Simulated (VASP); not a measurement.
Here is the system:

```
CELL_PARAMETERS angstrom
      7.89216     0.00000     0.00000
      0.00000     7.89216     0.00000
      0.00000     0.00000    11.83823
ATOMIC_POSITIONS crystal
  Sr 0.99939 0.99811 0.99975
  Sr 0.00055 0.99556 0.32588
  Sr 0.00206 0.99477 0.67375
  Sr 0.99983 0.49797 0.00019
  Sr 0.00185 0.49402 0.32708
  Sr 0.00173 0.49538 0.67385
  Sr 0.49998 0.99802 0.99975
  Sr 0.50001 0.99440 0.32786
  Sr 0.49764 0.99432 0.67205
  Sr 0.49947 0.49835 0.00031
  Sr 0.49995 0.49529 0.30945
  Sr 0.49610 0.49678 0.69075
  Ti 0.24968 0.23626 0.17201
  Ti 0.25710 0.23848 0.50785
  Ti 0.24704 0.23730 0.84379
  Ti 0.24600 0.73866 0.17838
  Ti 0.25214 0.73586 0.51397
  Ti 0.24411 0.74043 0.84760
  Ti 0.75215 0.23564 0.15305
  Ti 0.75264 0.23869 0.49035
  Ti 0.74969 0.23501 0.82228
  Ti 0.74953 0.73730 0.15709
  Ti 0.75739 0.74776 0.49425
  Ti 0.74692 0.73831 0.83026
  O  0.25064 0.00493 0.15371
  O  0.99719 0.25777 0.17133
  O  0.24730 0.25112 0.99793
  O  0.27125 0.00527 0.49052
  O  0.99569 0.28764 0.50350
  O  0.24347 0.24909 0.33283
  O  0.25195 0.00329 0.82194
  O  0.00067 0.25667 0.83915
  O  0.24348 0.24917 0.66226
  O  0.25040 0.50530 0.15473
  O  0.99969 0.75650 0.15960
  O  0.24953 0.75537 0.00004
  O  0.27920 0.50197 0.48816
  O  0.99469 0.72596 0.49428
  O  0.24560 0.75806 0.33375
  O  0.24992 0.50563 0.82487
  O  0.00325 0.75560 0.82679
  O  0.24558 0.75729 0.66633
  O  0.74941 0.00636 0.17758
  O  0.50108 0.25620 0.17027
  O  0.75096 0.25221 0.99931
  O  0.72119 0.00011 0.50725
  O  0.49386 0.27548 0.50353
  O  0.75258 0.25025 0.33680
  O  0.75167 0.00483 0.84461
  O  0.50056 0.25599 0.83959
  O  0.75280 0.25101 0.66480
  O  0.75103 0.50409 0.17535
  O  0.50160 0.75589 0.16010
  O  0.75308 0.75665 0.00141
  O  0.67772 0.50150 0.50751
  O  0.49362 0.74052 0.49234
  O  0.75552 0.75746 0.33868
  O  0.75171 0.50586 0.84471
  O  0.50061 0.75596 0.82821
  O  0.75565 0.75776 0.66541
  H  0.55396 0.51287 0.50163
```
Cell charge +2.

Calculation: PBE GGA, VASP's PBE PAW potentials (set 64) (plane waves; VASP). Run with PREC = Normal, LREAL = Auto, ISYM = 0, NELECT = 383.0, EDIFF = 1E-5, 400 eV cut-off, 1×1×1 Γ-centred mesh, Gaussian smearing of 0.050 eV, potentials Sr_sv Ti O H. Starting moments (MAGMOM): 61*0.0164. The cell's moment is fixed (NUPDOWN = 1).

The cell is charged, with a uniform compensating background. The supercell is sampled at Γ alone, which is coarse: total energies, pressure and levels can be off, energies of defects by several tenths of an eV.

Task: The ions are relaxed. Give the cell that the relaxation ends in.

Result: 
```
CELL_PARAMETERS angstrom
      7.89216     0.00000     0.00000
      0.00000     7.89216     0.00000
      0.00000     0.00000    11.83823
ATOMIC_POSITIONS crystal
  Sr 0.00682 0.98763 0.99665
  Sr 0.00783 0.99381 0.32566
  Sr 0.01420 0.98906 0.66822
  Sr 0.00791 0.48947 0.99760
  Sr 0.01220 0.49382 0.33147
  Sr 0.01296 0.49312 0.66718
  Sr 0.50903 0.98834 0.00126
  Sr 0.50857 0.99127 0.33188
  Sr 0.50847 0.98861 0.66981
  Sr 0.50908 0.49014 0.00170
  Sr 0.49994 0.48075 0.32100
  Sr 0.49486 0.48095 0.68233
  Ti 0.25859 0.23423 0.17037
  Ti 0.26190 0.22969 0.50476
  Ti 0.25865 0.23457 0.84043
  Ti 0.26091 0.73709 0.17214
  Ti 0.26964 0.73790 0.50445
  Ti 0.26145 0.73680 0.83974
  Ti 0.76168 0.23727 0.15940
  Ti 0.76229 0.23753 0.49481
  Ti 0.76100 0.23609 0.82631
  Ti 0.76234 0.73732 0.15948
  Ti 0.77319 0.75635 0.49279
  Ti 0.76117 0.73584 0.82540
  O  0.23856 0.00244 0.15482
  O  0.99473 0.26713 0.16918
  O  0.23697 0.25143 0.99737
  O  0.19663 0.00200 0.49333
  O  0.98386 0.30689 0.50098
  O  0.24327 0.24822 0.32978
  O  0.23947 0.00212 0.82610
  O  0.99378 0.26491 0.83343
  O  0.24089 0.24906 0.66362
  O  0.23891 0.50377 0.15823
  O  0.99549 0.76911 0.16475
  O  0.24405 0.74857 0.99694
  O  0.27925 0.50265 0.49263
  O  0.99422 0.70431 0.50258
  O  0.24074 0.75357 0.33025
  O  0.23723 0.50314 0.82420
  O  0.99448 0.76786 0.83490
  O  0.24554 0.75317 0.66305
  O  0.73755 0.00424 0.17544
  O  0.49291 0.26631 0.16342
  O  0.74545 0.25052 0.00311
  O  0.78500 0.00139 0.50631
  O  0.49303 0.21760 0.50128
  O  0.73819 0.25097 0.33799
  O  0.73628 0.00363 0.84160
  O  0.49292 0.26598 0.83788
  O  0.73713 0.25326 0.66880
  O  0.73893 0.50393 0.17581
  O  0.49489 0.76614 0.16770
  O  0.74151 0.75091 0.00320
  O  0.68194 0.51233 0.50474
  O  0.49635 0.79193 0.49893
  O  0.74950 0.75564 0.33679
  O  0.73807 0.50307 0.84322
  O  0.49524 0.76446 0.83393
  O  0.74388 0.75117 0.66869
  H  0.56954 0.56881 0.50250
```
Cell charge +2. The cell ends with 1.00 μB, on the first 30 sites 0.00 0.00 0.00 0.00 0.00 0.00 0.00 0.00 0.00 0.00 0.00 0.00 -0.02 0.00 -0.02 -0.02 0.00 -0.02 -0.02 0.00 -0.02 -0.02 0.00 -0.02 0.06 0.07 0.00 0.00 0.00 0.00 μB.

Task: How much energy does the relaxation gain?

Result: The energy (σ→0) changes by -33.6 meV/atom, in 84 ionic steps.

The cell is a supercell with a defect, built from SrTiO3 (cubic perovskite, the ideal cubic form; the compound distorts at low or room temperature): H_i, charge +2.
